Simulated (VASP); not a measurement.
Output of a VASP run:

### OSZICAR
```
       N       E                     dE             d eps       ncg     rms          rms(c)
DAV:   1     0.101894257005E+03    0.10189E+03   -0.77075E+03  4478   0.111E+03
DAV:   2     0.425113120534E+00   -0.10147E+03   -0.96246E+02  4921   0.255E+02
DAV:   3    -0.380602196997E+01   -0.42311E+01   -0.42149E+01  5351   0.542E+01
DAV:   4    -0.384953779143E+01   -0.43516E-01   -0.43504E-01  6225   0.504E+00
DAV:   5    -0.384967240851E+01   -0.13462E-03   -0.13462E-03  5386   0.267E-01    0.657E+00
DAV:   6    -0.365392244036E+01    0.19575E+00   -0.48260E-01  5146   0.971E+00    0.533E+00
DAV:   7    -0.364852059233E+01    0.54018E-02   -0.97932E-02  5106   0.239E+00    0.209E+00
DAV:   8    -0.364801733035E+01    0.50326E-03   -0.93356E-03  4581   0.127E+00    0.532E-01
DAV:   9    -0.364805774492E+01   -0.40415E-04   -0.82809E-04  5436   0.348E-01    0.107E-01
DAV:  10    -0.364808958119E+01   -0.31836E-04   -0.93375E-05  4784   0.958E-02    0.501E-02
DAV:  11    -0.364810436272E+01   -0.14782E-04   -0.31022E-05  4696   0.448E-02    0.237E-02
DAV:  12    -0.364810342159E+01    0.94114E-06   -0.38603E-06  5356   0.154E-02    0.144E-02
DAV:  13    -0.364810340050E+01    0.21083E-07   -0.29429E-07  4891   0.401E-03
   1 F= -.36481034E+01 E0= -.36481668E+01  d E =0.190116E-03
```

**OUTCAR**
```
------------------------ aborting loop because EDIFF is reached ----------------------------------------
  FORCE on cell =-STRESS in cart. coord.  units (eV):
  Direction    XX          YY          ZZ          XY          YZ          ZX
  --------------------------------------------------------------------------------------
  Total        0.0212129      0.0212129      0.0093112      0.1760304      0.0000000      0.0000000
  in kB        0.4614873      0.4614873      0.2025646      3.8295481      0.0000000      0.0000000
  external PRESSURE =       0.3751797 kB  Pullay stress =       0.0000000 kB
  volume of cell :       73.65
      direct lattice vectors                 reciprocal lattice vectors
     0.000000000  3.326903727  3.326903727    -0.150289891  0.150289891  0.150289891
     3.326903727  0.000000000  3.326903727     0.150289891 -0.150289891  0.150289891
     3.326903727  3.326903727  0.000000000     0.150289891  0.150289891 -0.150289891
 POSITION                                       TOTAL-FORCE (eV/Angst)
 -----------------------------------------------------------------------------------
      3.32690      3.32690      0.05000         0.000000      0.000000     -0.134555
      1.66345      1.66345      1.66345        -0.000000     -0.000000      0.134555
 -----------------------------------------------------------------------------------
    total drift:                               -0.000000     -0.000000     -0.000012
  FREE ENERGIE OF THE ION-ELECTRON SYSTEM (eV)
  ---------------------------------------------------
  free  energy   TOTEN  =        -3.6481034005 eV

  energy  without entropy=       -3.6482935162  energy(sigma->0) =       -3.64816677
```
(Selected blocks of OUTCAR.)

**POSCAR**
```
HgTe
1
   -0.0000000000     3.3269037268     3.3269037268
    3.3269037268    -0.0000000000     3.3269037268
    3.3269037268     3.3269037268    -0.0000000000
Hg Te
1 1
Direct
  0.0075144946   0.0075144946  -0.0075144946
  0.2500000000   0.2500000000   0.2500000000
```

Problem. Write an INCAR and KPOINTS that could have produced this output.

Solution. One answer among several that fit: the input of the run itself, PBE GGA, plane waves, VASP's PBE PAW potentials (set 64).

INCAR:
```
SYSTEM = HgTe
PREC = Accurate
ENCUT = 480
EDIFF = 1E-7
NELM = 100
ALGO = Normal
LREAL = .FALSE.
LASPH = .TRUE.
ISMEAR = 1
SIGMA = 0.1
GGA = PE
LMAXMIX = 6
LWAVE = .FALSE.
LCHARG = .FALSE.
ISIF = 2
```

File KPOINTS:
```
Automatic mesh
0
Gamma
10 10 10
0 0 0
```

POTCAR, in this order: Hg Te (PBE.64 set). Program: vasp_std.

The compound is HgTe in the zinc blende structure. This cell was strained or had an atom moved on purpose.
